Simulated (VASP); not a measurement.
A convergence study with VASP on NaF (space group no. 225 when undisturbed): a few settings are varied, all else stays as given below, so the limit is that of these other settings. One atom is moved off its site, so that forces are finite.

```
CELL_PARAMETERS angstrom
      0.00000     2.32194     2.32194
      2.32194     0.00000     2.32194
      2.32194     2.32194     0.00000
ATOMIC_POSITIONS crystal
  Na 0.01077 0.01077 0.98923
  F  0.50000 0.50000 0.50000
```

The numbers are results of PBE GGA, VASP's PBE PAW potentials (set 64) (plane waves; VASP 6.6.1), not measurements. The last row used: 400 eV cut-off, 9×9×9 Γ-centred mesh, Fermi-Dirac smearing of 0.010 eV, potentials Na_pv F.

```
setting      pressure (GPa)  irreducible k-points
-----------  --------------  --------------------
NBANDS = 7            -5.44                    75
NBANDS = 8            -5.47                    75
NBANDS = 9            -5.50                    75
NBANDS = 10           -5.45                    75
NBANDS = 11           -5.50                    75
NBANDS = 13           -5.50                    75
NBANDS = 17           -5.49                    75
NBANDS = 23           -5.50                    75
NBANDS = 39           -5.48                    75
```

VASP warned of too few bands at NBANDS = 7.

Left out are rungs that failed or repeat a setting and relaxations that didn't move; long series are thinned to 24 rows.

The structure is a typed NaF crystal (space group no. 225). The cell was not relaxed at this level, it is distorted from the ideal structure. NaF is an insulator, and 7 bands just hold its valence electrons, which is why VASP warns there. Further empty bands don't change the ground state: the pressures scatter without a trend, from incomplete self-consistency rather than from the band count. They also contain the Pulay stress of the 400 eV cut-off, so they aren't the converged pressure of this cell.
